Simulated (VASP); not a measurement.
# W3Au (Pm-3m) in VASP: notebook

Runs on W3Au. Level: PBE. Tasks: single point, relaxation of volume and atoms at fixed shape.

Everything below comes from runs of VASP 6.6.1. Logs are shortened: lines on timing, memory, paths and dates and some standing lists are left out, and cuts for length are marked.

## Step 1: The cell of the first run

The structure is cubic, space group Pm-3m (No. 221). Conventional cell: a = 4.016 Å, b = 4.016 Å, c = 4.016 Å, α = 90.00°, β = 90.00°, γ = 90.00°. Within 3.7 Å of Au (site symmetry m-3m) lie 12 W at 2.84 Å. W (site symmetry 4/mmm) has 4 Au at 2.84 Å and 8 W at 2.84 Å within 3.7 Å.

## Step 2: Single point, PBE

INCAR

```
SYSTEM = W3Au
  ALGO = Normal
  EDIFF = 1E-6
  ENCUT = 500
  GGA = PE
  GGA_COMPAT = .FALSE.
  ISIF = 2
  ISMEAR = 0
  LASPH = .TRUE.
  LCHARG = .FALSE.
  LREAL = .FALSE.
  LWAVE = .FALSE.
  NBANDS = 34
  NELM = 120
  PREC = Accurate
  SIGMA = 0.1
```

KPOINTS

```
k-points
0
G
  6 6 6
  0 0 0
```

POSCAR

```
W3Au
1.0
    4.0162130823      0.0000000000      0.0000000000
    0.0000000000      4.0162130823      0.0000000000
    0.0000000000      0.0000000000      4.0162130823
Au W
1 3
Direct
    0.0000000000      0.0000000000      0.0000000000
    0.0000000000      0.5000000000      0.5000000000
    0.5000000000      0.0000000000      0.5000000000
    0.5000000000      0.5000000000      0.0000000000
```

Potentials or basis: VASP PAW PBE potentials, release 64 (Au, W_sv).

Command:

```
cat potpaw_PBE.64/Au/POTCAR potpaw_PBE.64/W_sv/POTCAR > POTCAR
mpirun -np 1 vasp_std > vasp.out
```

OUTCAR:

```text
SYSTEM = W3Au
   EDIFF = 1E-6
   ENCUT = 500
   GGA = PE
   ISIF = 2
   ISMEAR = 0
   LASPH = .TRUE.
   LREAL = .FALSE.
   NELM = 120
   PREC = Accurate

 ion  position               nearest neighbor table
   1  0.000  0.000  0.000-   2 2.84   3 2.84   4 2.84   2 2.84   3 2.84   2 2.84   4 2.84   2 2.84
                             3 2.84   4 2.84   3 2.84   4 2.84
   2  0.000  0.500  0.500-   1 2.84   3 2.84   4 2.84   1 2.84   4 2.84   1 2.84   3 2.84   1 2.84
                             3 2.84   4 2.84   4 2.84   3 2.84
   3  0.500  0.000  0.500-   1 2.84   2 2.84   4 2.84   1 2.84   4 2.84   2 2.84   4 2.84   4 2.84
                             1 2.84   2 2.84   1 2.84   2 2.84
   4  0.500  0.500  0.000-   1 2.84   2 2.84   3 2.84   2 2.84   3 2.84   1 2.84   3 2.84   3 2.84
                             1 2.84   2 2.84   2 2.84   1 2.84

  LATTYP: Found a simple cubic cell.
 ALAT       =     4.0162130823

  Lattice vectors:

 A1 = (   4.0162130823,   0.0000000000,   0.0000000000)
 A2 = (   0.0000000000,   4.0162130823,   0.0000000000)
 A3 = (   0.0000000000,   0.0000000000,   4.0162130823)

Analysis of symmetry for initial positions (statically):
=====================================================================
 Subroutine PRICEL returns:
 Original cell was already a primitive cell.

 Routine SETGRP: Setting up the symmetry group for a
 simple cubic supercell.

 Subroutine GETGRP returns: Found 48 space group operations
 (whereof 48 operations were pure point group operations)
 out of a pool of 48 trial point group operations.

The static configuration has the point symmetry O_h .

Analysis of symmetry for dynamics (positions and initial velocities):
=====================================================================
 Subroutine PRICEL returns:
 Original cell was already a primitive cell.

 Routine SETGRP: Setting up the symmetry group for a
 simple cubic supercell.

 Subroutine GETGRP returns: Found 48 space group operations
 (whereof 48 operations were pure point group operations)
 out of a pool of 48 trial point group operations.

The dynamic configuration has the point symmetry O_h .

 Subroutine INISYM returns: Found 48 space group operations
 (whereof 48 operations are pure point group operations),
 and found     1 'primitive' translations

----------------------------------------------------------------------------------------

                                     Primitive cell

  volume of cell :      64.7814

  direct lattice vectors                    reciprocal lattice vectors
     4.016213082  0.000000000  0.000000000     0.248990773  0.000000000  0.000000000
     0.000000000  4.016213082  0.000000000     0.000000000  0.248990773  0.000000000
     0.000000000  0.000000000  4.016213082     0.000000000  0.000000000  0.248990773

  length of vectors
     4.016213082  4.016213082  4.016213082     0.248990773  0.248990773  0.248990773

  position of ions in fractional coordinates (direct lattice)
     0.000000000  0.000000000  0.000000000
     0.000000000  0.500000000  0.500000000
     0.500000000  0.000000000  0.500000000
     0.500000000  0.500000000  0.000000000

  ion indices of the primitive-cell ions
   primitive index   ion index
                 1           1
                 2           2
                 3           3
                 4           4

----------------------------------------------------------------------------------------

 KPOINTS: k-points

Automatic generation of k-mesh.
 Grid dimensions read from file:
 generate k-points for:    6    6    6

 Generating k-lattice:

  Cartesian coordinates                     Fractional coordinates (reciprocal lattice)
     0.041498462  0.000000000  0.000000000     0.166666667  0.000000000  0.000000000
     0.000000000  0.041498462  0.000000000     0.000000000  0.166666667  0.000000000
     0.000000000  0.000000000  0.041498462     0.000000000  0.000000000  0.166666667

  Length of vectors
     0.041498462  0.041498462  0.041498462

  Shift w.r.t. Gamma in fractional coordinates (k-lattice)
     0.000000000  0.000000000  0.000000000

 Subroutine IBZKPT returns following result:
 ===========================================

 Found     20 irreducible k-points:

 Following reciprocal coordinates:
            Coordinates               Weight
  0.000000  0.000000  0.000000      1.000000
  0.166667  0.000000  0.000000      6.000000
  0.333333  0.000000  0.000000      6.000000
  0.500000  0.000000  0.000000      3.000000
  0.166667  0.166667  0.000000     12.000000
  0.333333  0.166667  0.000000     24.000000
[... 12 lines left out ...]
  0.500000  0.500000  0.333333      6.000000
  0.500000  0.500000  0.500000      1.000000
   k-points           NKPTS =     20   k-points in BZ     NKDIM =     20   number of bands    NBANDS=     34
   number of dos      NEDOS =    301   number of ions     NIONS =      4
   total plane-waves  NPLWV =  27000
   dimension x,y,z NGX =    30 NGY =   30 NGZ =   30
   dimension x,y,z NGXF=    60 NGYF=   60 NGZF=   60
   ions per type =               1   3
   NGX,Y,Z   is equivalent  to a cutoff of  12.42, 12.42, 12.42 a.u.
   NGXF,Y,Z  is equivalent  to a cutoff of  24.84, 24.84, 24.84 a.u.
 SYSTEM =  W3Au
   PREC   = accura    normal or accurate (medium, high low for compatibility)
   ISTART =      0    job   : 0-new  1-cont  2-samecut
   ICHARG =      2    charge: 1-file 2-atom 10-const
   ISPIN  =      1    spin polarized calculation?
   LNONCOLLINEAR =      F non collinear calculations
   LSORBIT =      F    spin-orbit coupling
   LASPH  =      T    aspherical Exc in radial PAW
   ENCUT  =  500.0 eV  36.75 Ry    6.06 a.u.   7.32  7.32  7.32*2*pi/ulx,y,z
   NELM   =    120;   NELMIN=  2; NELMDL= -5     # of ELM steps
   EDIFF  = 0.1E-05   stopping-criterion for ELM
   LREAL  =      F    real-space projection
   EDIFFG = 0.1E-04   stopping-criterion for IOM
   NSW    =      0    number of steps for IOM
   IBRION =     -1    ionic relax: 0-MD 1-quasi-New 2-CG
   NFREE  =      0    steps in history (QN), initial steepest desc. (CG)
   ISIF   =      2    stress and relaxation
   ISYM   =      2    0-nonsym 1-usesym 2-fastsym
   POTIM  = 0.5000    time-step for ionic-motion
   TEBEG  =    0.0;   TEEND  =   0.0 temperature during run
   PSTRESS=    0.0 pullay stress
   NELECT =      53.0000    total number of electrons
   NUPDOWN=      -1.0000    fix difference up-down
   EMIN   =  10.00;   EMAX   =-10.00  energy-range for DOS
   EFERMI =   0.00;   METHOD = LEGACY
   ISMEAR =     0;   SIGMA  =   0.10  broadening in eV -4-tet -1-fermi 0-gaus
   EFERMI_NEDOS =   21; number of points for ismear=-14 and -15
   IALGO  =     38    algorithm
   IMIX   =      4    mixing-type and parameters
     AMIX     =   0.40;   BMIX     =  1.00
     AMIX_MAG =   1.60;   BMIX_MAG =  1.00
  volume/ion in A,a.u.               =      16.20       109.29
  Fermi-wavevector in a.u.,A,eV,Ry     =   1.531146  2.893447 31.897624  2.344409
  Thomas-Fermi vector in A             =   2.638531
   LORBIT       =      0    0 simple, 1 ext, 2 COOP (PROOUT), +10 PAW based schemes
   GGA     = PE    functional components
   LHFCALC =     F    Hartree Fock is set to
   AEXX    =    0.0000 exact exchange contribution
   IVDW    =     0    specifies the selected vdW correction
   LEPSILON=     F    determine dielectric tensor
   LRPA    =     F    only Hartree local field effects (RPA)
 non-spin polarized calculation
 Gauss-broadening in eV      SIGMA  =   0.10
  energy-cutoff  :      500.00
  volume of cell :       64.78
 maximum number of plane-waves:      1662
 NGX is ok and might be reduce to    30
   NGX = 15   NGY = 15   NGZ = 15

 number of electron      52.9999988 magnetization

 Free energy of the ion-electron system (eV)
  ---------------------------------------------------
  ext. energy  EPLUGINS =         0.00000000
  ---------------------------------------------------
  free energy    TOTEN  =       -40.91072483 eV

  energy without entropy =      -40.90334407  energy(sigma->0) =      -40.90703445

 E-fermi :  10.8576     XC(G=0): -13.4135

 val. band max:       10.8368504612   @ k =   0.3333   0.0000   0.0000
 cond. band min:      10.8940988688   @ k =   0.3333   0.3333   0.3333
 fundamental gap:      0.0572484076
 Fermi energy:        10.8576018295

 k-point     1 :       0.0000    0.0000    0.0000
  band No.  band energies     occupation
      1     -63.0482      2.00000
      2     -62.9368      2.00000
      3     -62.9368      2.00000
      4     -27.5929      2.00000
      5     -27.5929      2.00000
      6     -27.5929      2.00000
[... 26 lines left out ...]
     33      15.6662      0.00000
     34      16.5264      0.00000

 k-point     2 :       0.1667    0.0000    0.0000
  band No.  band energies     occupation
      1     -63.0416      2.00000
      2     -62.9434      2.00000
      3     -62.9367      2.00000
      4     -27.5640      2.00000
      5     -27.5640      2.00000
      6     -27.5485      2.00000
[... 26 lines left out ...]
     33      15.0632      0.00000
     34      16.5461      0.00000

 k-point     3 :       0.3333    0.0000    0.0000
  band No.  band energies     occupation
      1     -63.0246      2.00000
      2     -62.9603      2.00000
      3     -62.9366      2.00000
      4     -27.4937      2.00000
      5     -27.4937      2.00000
      6     -27.4272      2.00000
[... 26 lines left out ...]
     33      14.5102      0.00000
     34      16.5334      0.00000
[... 556 lines left out ...]
 k-point    19 :       0.5000    0.5000    0.3333
  band No.  band energies     occupation
      1     -62.9735      2.00000
      2     -62.9735      2.00000
      3     -62.9735      2.00000
      4     -27.7291      2.00000
      5     -27.5753      2.00000
      6     -27.5276      2.00000
[... 26 lines left out ...]
     33      14.1340      0.00000
     34      15.1772      0.00000

 k-point    20 :       0.5000    0.5000    0.5000
  band No.  band energies     occupation
      1     -62.9735      2.00000
      2     -62.9735      2.00000
      3     -62.9735      2.00000
      4     -27.7872      2.00000
      5     -27.5731      2.00000
      6     -27.5731      2.00000
[... 26 lines left out ...]
     33      13.8445      0.00000
     34      15.7554      0.00000

------------------------ aborting loop because EDIFF is reached ----------------------------------------

  FORCE on cell =-STRESS in cart. coord.  units (eV):
  Direction    XX          YY          ZZ          XY          YZ          ZX
  --------------------------------------------------------------------------------------
  -------------------------------------------------------------------------------------
  Total        0.0909471      0.0909471      0.0909471      0.0000000      0.0000000     -0.0000000
  in kB        2.2493103      2.2493103      2.2493103      0.0000000      0.0000000     -0.0000000
  external PRESSURE =       2.2493103 kB  Pullay stress =       0.0000000 kB

 VOLUME and BASIS-vectors are now :
 -----------------------------------------------------------------------------
  energy-cutoff  :      500.00
  volume of cell :       64.78
      direct lattice vectors                 reciprocal lattice vectors
     4.016213082  0.000000000  0.000000000     0.248990773  0.000000000  0.000000000
     0.000000000  4.016213082  0.000000000     0.000000000  0.248990773  0.000000000
     0.000000000  0.000000000  4.016213082     0.000000000  0.000000000  0.248990773

 POSITION                                       TOTAL-FORCE (eV/Angst)
 -----------------------------------------------------------------------------------
      0.00000      0.00000      0.00000         0.000000      0.000000      0.000000
      0.00000      2.00811      2.00811         0.000000      0.000000      0.000000
      2.00811      0.00000      2.00811         0.000000      0.000000      0.000000
      2.00811      2.00811      0.00000         0.000000      0.000000      0.000000
 -----------------------------------------------------------------------------------
    total drift:                                0.000000      0.000000     -0.000000

  FREE ENERGIE OF THE ION-ELECTRON SYSTEM (eV)
  ---------------------------------------------------
  free  energy   TOTEN  =       -40.9107248274 eV

  energy  without entropy=      -40.9033440685  energy(sigma->0) =      -40.90703445
```

Wall time 16 s (1 thread of Intel Xeon 6975P-C (Granite Rapids), shared host); peak memory 0.18 GiB.

What came out:

```
Free energy : -40.9107 eV
Pressure    : 0.2 GPa
```

Caveat: spin-orbit coupling is left out, which moves the levels of the heavy elements.

## Step 3: Relaxation of volume and atoms at fixed shape, PBE

This run uses another cell than the first one, of 16.12 Å³/atom, 0.995 times its volume.

INCAR

```
SYSTEM = W3Au
PREC = Accurate
ENCUT = 500
EDIFF = 1E-7
ISMEAR = 0
SIGMA = 0.1
LREAL = .FALSE.
LASPH = .TRUE.
NELM = 120
ALGO = Normal
ISIF = 8
LWAVE = .FALSE.
LCHARG = .FALSE.
GGA = PE
IBRION = 2
NSW = 60
EDIFFG = -0.03
GGA_COMPAT = .FALSE.
NELMIN = 4
```

KPOINTS

```
Automatic mesh
0
G
  6 6 6
  0 0 0
```

POSCAR

```
W3Au
1.0
    4.0100000000      0.0000000000      0.0000000000
    0.0000000000      4.0100000000      0.0000000000
    0.0000000000      0.0000000000      4.0100000000
Au W
1 3
Direct
    0.0000000000      0.0000000000      0.0000000000
    0.0000000000      0.5000000000      0.5000000000
    0.5000000000      0.0000000000      0.5000000000
    0.5000000000      0.5000000000      0.0000000000
```

Potentials or basis: VASP PAW PBE potentials, release 64 (Au, W_sv).

Command:

```
cat potpaw_PBE.64/Au/POTCAR potpaw_PBE.64/W_sv/POTCAR > POTCAR
mpirun -np 1 vasp_std > vasp.out
```

It took 44 s on 1 thread of Intel Xeon 6975P-C (Granite Rapids), shared host; peak memory 0.19 GiB.

Results (log left out):

```yaml
Free_energy: -40.9105 eV
Relaxed_volume: 16.21 Å³/atom
Relaxed_cell: a = 4.017 Å, b = 4.017 Å, c = 4.017 Å, α = 90.00°, β = 90.00°, γ = 90.00°
Space_group_after_relaxing_to_0.05_Å: Pm-3m (No. 221)
Energy_gained_by_relaxing: 0.4 meV/atom
Ionic_steps: 3
Pressure_after_relaxing: 0.0 GPa
```

The path:
```
step  energy change (eV)  largest force (eV/Å)  pressure (GPa)  volume (Å³)
   1              0.0000                0.0000            1.52        64.48
   2              0.0135                0.0000           -4.40        65.92
   3             -0.0016                0.0000            0.00        64.83
```

Final structure:
```xyz
4
Lattice="4.0173 0.0000 0.0000 0.0000 4.0173 0.0000 0.0000 0.0000 4.0173" Properties=species:S:1:pos:R:3 pbc="T T T"
Au    0.0000    0.0000    0.0000
W     0.0000    2.0087    2.0087
W     2.0087    0.0000    2.0087
W     2.0087    2.0087    0.0000
```

Levels at points of the mesh, in eV from the Fermi level:
| k point | band 22 | band 23 | band 24 | band 25 | band 26 | band 27 | band 28 | band 29 | band 30 | band 31 |
| --- | --- | --- | --- | --- | --- | --- | --- | --- | --- | --- |
| (0.00, 0.00, 0.00) | -2.38 | -0.90 | -0.90 | 2.10 | 2.10 | 2.10 | 2.55 | 2.55 | 2.55 | 3.62 |
| (0.50, 0.00, 0.00) | -2.58 | -2.58 | -0.40 | -0.28 | -0.28 | 0.24 | 0.50 | 1.16 | 1.32 | 1.32 |
| (0.50, 0.50, 0.00) | -2.67 | -2.23 | -2.15 | -2.15 | 0.07 | 0.07 | 0.66 | 0.70 | 0.70 | 2.10 |
| (0.50, 0.50, 0.50) | -0.99 | -0.99 | -0.99 | -0.39 | -0.39 | -0.39 | 0.65 | 2.19 | 2.19 | 2.19 |

Caveat: spin-orbit coupling is left out, which moves the levels of the heavy elements.
